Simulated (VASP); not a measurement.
# SiHSBr: screened Coulomb integrals of an active space by constrained RPA

SiHSBr, molecule in box, 4 atoms in the cell. PBE, constrained RPA for the effective Coulomb interaction; PAW potentials S_GW, Si_GW, Br_GW, H_GW (PBE set).

Room added around the molecule (Å): 8; Target states: HOMO-1 to LUMO+1; Empty bands asked for: 342; Cutoff of the response function (eV): 80.

## Input

INCAR.step1:
```
ALGO = Normal
EDIFF = 1E-7
ENCUT = 420
GGA = PE
ISMEAR = -1
LASPH = T
LCHARG = F
LWAVE = T
NELM = 150
PREC = Accurate
SIGMA = 0.02
```

INCAR.step2, as INCAR.step1 but for:
```
- NELM = 150
+ LOPTICS = T
+ NBANDS = 351
+ NELM = 40
+ NELMIN = 12
```

INCAR.step3:
```
SYSTEM = SiHSBr
ALGO = CRPA
ENCUT = 420
ENCUTGW = 80
GGA = PE
ISMEAR = -1
LASPH = .True.
LCHARG = .False.
LOCALIZED_BASIS = BLOCH
LWAVE = .False.
NBANDS = 352
NCRPA_BANDS = 8 9 10 11
NTARGET_STATES = 8 9 10 11
PREC = Accurate
PRECFOCK = Fast
SIGMA = 0.02
```

KPOINTS:
```
k-points
0
Gamma
  1 1 1
```

POSCAR:
```
SiHSBr
1.0
   11.2600000000      0.0000000000      0.0000000000
    0.0000000000     10.1000000000      0.0000000000
    0.0000000000      0.0000000000      9.9900000000
S Si Br H
1 1 1 1
Direct
    0.4709325100      0.6004009900      0.4344344300
    0.4532859700      0.4154703000      0.5353853800
    0.6446980500      0.3960148600      0.5997998000
    0.3553019500      0.6039851400      0.4002002000
```

Commands (each step's output is kept before the next begins):
```
cat potpaw_PBE.64/S_GW/POTCAR potpaw_PBE.64/Si_GW/POTCAR potpaw_PBE.64/Br_GW/POTCAR potpaw_PBE.64/H_GW/POTCAR > POTCAR
cp INCAR.step1 INCAR
mpirun -np 4 vasp_std > vasp.out
cp INCAR.step2 INCAR
mpirun -np 4 vasp_std > vasp.out
cp INCAR.step3 INCAR
mpirun -np 4 vasp_std > vasp.out
```

## Result

- Screened Coulomb integral, mean over all pairs of target states (eV): 5.87
- Bare Coulomb integral, mean over all pairs (eV): 7.18
- Screened exchange between different states, mean (eV): 0.30
- Bare exchange between different states, mean (eV): 0.51

Target levels:

| Band | Energy (eV) | Occupation |
|---|---|---|
| 8 | -6.53 | 1.00 |
| 9 | -5.63 | 1.00 |
| 10 | -2.80 | 0.00 |
| 11 | -0.78 | 0.00 |

Screened density-density integrals (eV):

| Band | 8 | 9 | 10 | 11 |
|---|---|---|---|---|
| 8 | 6.76 | 5.67 | 5.76 | 5.28 |
| 9 | 5.67 | 6.46 | 6.05 | 5.80 |
| 10 | 5.76 | 6.05 | 6.51 | 5.64 |
| 11 | 5.28 | 5.80 | 5.64 | 5.86 |

Screened exchange integrals (eV):

| Band | 8 | 9 | 10 | 11 |
|---|---|---|---|---|
| 8 | 6.76 | 0.14 | 0.48 | 0.07 |
| 9 | 0.14 | 6.46 | 0.42 | 0.48 |
| 10 | 0.48 | 0.42 | 6.51 | 0.23 |
| 11 | 0.07 | 0.48 | 0.23 | 5.86 |

Bare density-density integrals (eV):

| Band | 8 | 9 | 10 | 11 |
|---|---|---|---|---|
| 8 | 8.95 | 6.69 | 6.66 | 6.02 |
| 9 | 6.69 | 8.13 | 7.56 | 7.14 |
| 10 | 6.66 | 7.56 | 8.42 | 7.01 |
| 11 | 6.02 | 7.14 | 7.01 | 7.20 |

VASP 6.6.1 took 105 s on 4 cores (Intel Xeon 6975P-C (Granite Rapids)), a shared host.
